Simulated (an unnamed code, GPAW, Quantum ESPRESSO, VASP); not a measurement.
**Code comparison for Zn (P6_3/mmc, 2 atoms in the cell)**

Self-consistent single point.

```
Zn
1.0
    1.33000    -2.30363     0.00000
    1.33000     2.30363     0.00000
    0.00000     0.00000     4.95000
Zn
2
Direct
  0.33333   0.66667   0.25000
  0.66667   0.33333   0.75000
```

All programs got the same cell, k-point mesh and kind of occupations (in the unnamed code's words: kpoints.mp_grid.grid = 14 14 7; scf.occupations.method = fermi_dirac; scf.occupations.width = 0.05 eV); potentials, basis and cutoffs are each program's usual ones.

| code | model | pressure (GPa) | cutoff |
|---|---|---|---|
| Quantum ESPRESSO | PBE, PSlibrary PAW (PBE) pseudopotentials | -2.27 | 50 Ry |
| GPAW | PBE, GPAW PAW datasets PBE (gpaw-data 1.0.1) | -0.33 | 800 eV |
| VASP | PBE, VASP's PBE PAW potentials (set 64) | 0.13 | 300 eV |
| unnamed code | PBE, default PAW files | -0.17 | default |

The spread over the programs that give each value: pressure within 2.40 GPa.

The starting cell has typed, rounded lattice constants, without a prior relaxation at this level.

Why do the programs differ, and what cannot be compared?

Differences of this kind can come from the potentials, where these differ, and from what each basis and cutoff leave unconverged. The zero of total energies and Fermi levels follows the potentials and each program's conventions, so they are not compared here. The unnamed code's pressure is given at a fixed set of plane waves, as the other plane-wave codes print theirs; with its correction for the finite basis it is -0.07 GPa. In the pressure, Quantum ESPRESSO (by 2.01) lies more than 1 GPa from the median of the plane-wave programs.

VASP's run is marked for a possible Pulay error in its stress at this cutoff; no cutoff test was made.

Left out of this page: ABINIT and FLEUR (with a known weakness of the program); Elk and SIESTA (not drawn, or without a comparable value).

The unnamed code is a first-principles code.

Keys are those of the unnamed code.
